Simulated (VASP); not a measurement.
These are AM05 GGA, VASP's PBE PAW potentials (set 64) (plane waves; VASP 6.6.1) values and carry that method's errors.

VASP input:

**POSCAR**
```
ZrSe2
1
    1.8750055949    -3.2476051786     0.0000000000
    1.8750055949     3.2476051786    -0.0000000000
    0.0000000000     0.0000000000     6.5126175792
Zr Se
1 2
Direct
  1.0000000000   0.0000000000   0.0000000000
  0.3333330000   0.6666670000   0.2419346903
  0.6666670000   0.3333330000   0.7580653097
```

KPOINTS:
```
k-points along high-symmetry lines
10
Line-mode
Reciprocal
  0.000000   0.000000   0.000000 ! GAMMA
  0.500000  -0.000000   0.000000 ! M

  0.500000  -0.000000   0.000000 ! M
  0.333333   0.333333   0.000000 ! K

  0.333333   0.333333   0.000000 ! K
  0.000000   0.000000   0.000000 ! GAMMA

  0.000000   0.000000   0.000000 ! GAMMA
  0.000000   0.000000   0.500000 ! A

  0.000000   0.000000   0.500000 ! A
  0.500000  -0.000000   0.500000 ! L

  0.500000  -0.000000   0.500000 ! L
  0.333333   0.333333   0.500000 ! H

  0.333333   0.333333   0.500000 ! H
  0.000000   0.000000   0.500000 ! A

  0.500000  -0.000000   0.500000 ! L
  0.500000  -0.000000   0.000000 ! M

  0.333333   0.333333   0.500000 ! H
  0.333333   0.333333   0.000000 ! K
```

INCAR:
```
SYSTEM = ZrSe2
PREC = Accurate
ENCUT = 520
EDIFF = 1E-7
NELM = 100
ALGO = Normal
LREAL = .FALSE.
LASPH = .TRUE.
ISMEAR = 0
SIGMA = 0.05
GGA = AM
LMAXMIX = 4
LWAVE = .FALSE.
LCHARG = .FALSE.
LORBIT = 11
ICHARG = 11
```

POTCAR, in this order: Zr_sv Se (PBE.64 set). Program: vasp_std. Read from the step before: CHGCAR.

The resulting files:

File OSZICAR:
```
       N       E                     dE             d eps       ncg     rms          rms(c)
DAV:   1     0.174887855140E+03    0.17489E+03   -0.11858E+04  2888   0.136E+03
DAV:   2    -0.913376335418E+01   -0.18402E+03   -0.18219E+03  3856   0.309E+02
DAV:   3    -0.190758886010E+02   -0.99421E+01   -0.98397E+01  5152   0.638E+01
DAV:   4    -0.192840403478E+02   -0.20815E+00   -0.20810E+00  3712   0.865E+00
DAV:   5    -0.192892911012E+02   -0.52508E-02   -0.52505E-02  4608   0.990E-01
DAV:   6    -0.192893353041E+02   -0.44203E-04   -0.44202E-04  3624   0.117E-01
DAV:   7    -0.192893366312E+02   -0.13270E-05   -0.13270E-05  4720   0.134E-02
DAV:   8    -0.192893366469E+02   -0.15737E-07   -0.16045E-07  3400   0.185E-03
   1 F= -.19289337E+02 E0= -.19289330E+02  d E =-.142543E-04
```

**OUTCAR**
```
 val. band max:        3.9439293248   @ k =   0.0000   0.0000   0.0000

 cond. band min:       4.1774052860   @ k =   0.5000   0.0000   0.5000



 k-point     1 :       0.0000    0.0000    0.0000
  band No.  band energies     occupation
      1     -45.3576      2.00000
      2     -23.4735      2.00000
      3     -23.3463      2.00000
      4     -23.3463      2.00000
      5      -9.2668      2.00000
      6      -8.1374      2.00000
      7      -0.7193      2.00000
      8       1.3133      2.00000
      9       1.3133      2.00000
     10       3.5946      2.00000
     11       3.9439      1.99939
     12       3.9439      1.99939
     13       4.9944      0.00000
     14       4.9944      0.00000
     15       5.3739      0.00000
     16       8.3566      0.00000

 k-point     2 :       0.0556    0.0000    0.0000
  band No.  band energies     occupation
      1     -45.3571      2.00000
      2     -23.4720      2.00000
      3     -23.3528      2.00000
      4     -23.3477      2.00000
      5      -9.2374      2.00000
      6      -8.1383      2.00000
      7      -0.6757      2.00000
      8       1.2453      2.00000
      9       1.3302      2.00000
     10       3.6255      2.00000
     11       3.6296      2.00000
     12       3.7986      2.00000
     13       5.0570      0.00000
     14       5.1468      0.00000
     15       5.4371      0.00000
     16       8.1403      0.00000

 k-point     3 :       0.1111    0.0000    0.0000
  band No.  band energies     occupation
      1     -45.3559      2.00000
      2     -23.4676      2.00000
      3     -23.3714      2.00000
      4     -23.3517      2.00000
      5      -9.1514      2.00000
      6      -8.1406      2.00000
      7      -0.5479      2.00000
      8       1.0788      2.00000
      9       1.3764      2.00000
     10       2.9668      2.00000
     11       3.5093      2.00000
     12       3.6740      2.00000
     13       5.0366      0.00000
     14       5.4528      0.00000
...
```

The density is held fixed in this step, so its total energy and stress have no physical meaning. Without a dispersion term in the relaxation, distances and binding between the weakly bound layers, chains or molecules are unreliable, and so is what depends on them.

The compound is ZrSe2 in the 1T layered structure. It was relaxed first.
